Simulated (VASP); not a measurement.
Here is a VASP 6.6.1 calculation.

The input INCAR:

```
SYSTEM = VSe
ALGO = Normal
EDIFF = 1E-6
ENCUT = 520
GGA = PE
ISIF = 2
ISMEAR = 0
ISPIN = 2
LASPH = .True.
LCHARG = .True.
LDAU = .True.
LDAUJ = 0 0
LDAUL = 2 -1
LDAUPRINT = 1
LDAUTYPE = 2
LDAUU = 2 0
LELF = .True.
LMAXMIX = 4
LORBIT = 11
LREAL = .False.
LVHAR = .True.
LWAVE = .False.
MAGMOM = 2 -2 0 0
NBANDS = 31
NELM = 150
PREC = Accurate
SIGMA = 0.05
```

File KPOINTS:

```
k-points
0
Gamma
  4 4 6
  0 0 0
```

Contents of POSCAR:

```
VSe
1.0
    3.3195141700      3.3195141700      0.0000000000
   -3.3195141700      3.3195141700      0.0000000000
    0.0000000000      0.0000000000      3.3195141700
V Se
2 2
Direct
    0.0000000000      0.0000000000      0.0000000000
    0.5000000000      0.5000000000      0.0000000000
    0.5000000000      0.0000000000      0.5000000000
    0.0000000000      0.5000000000      0.5000000000
```

Potentials or basis: VASP PAW PBE potentials, release 64 (V_sv, Se).

Launch:

```sh
$ cat potpaw_PBE.64/V_sv/POTCAR potpaw_PBE.64/Se/POTCAR > POTCAR
$ mpirun -np 1 vasp_std > vasp.out
```

Predict the pressure.

-4.2 GPa.

What does it give for the site moments?

V +2.62, -2.62; Se +0.00 μB.

Predict the band gap on the k mesh.

none (metal or under the smearing width).

Estimate the net moment.

0.00 μB per cell.

Stress tensor (GPa, compression positive):
```
-3.38  0.00  0.00
 0.00 -3.38  0.00
 0.00  0.00 -5.69
```

The state reached can hang on the start; a lower one may exist.

Timing: the PBE+U single point behind this (4 atoms in its input) took 2.3 min on one MPI rank of Intel Xeon Platinum 8259CL (Skylake/Cascade Lake). The host was shared, so the time is rough.
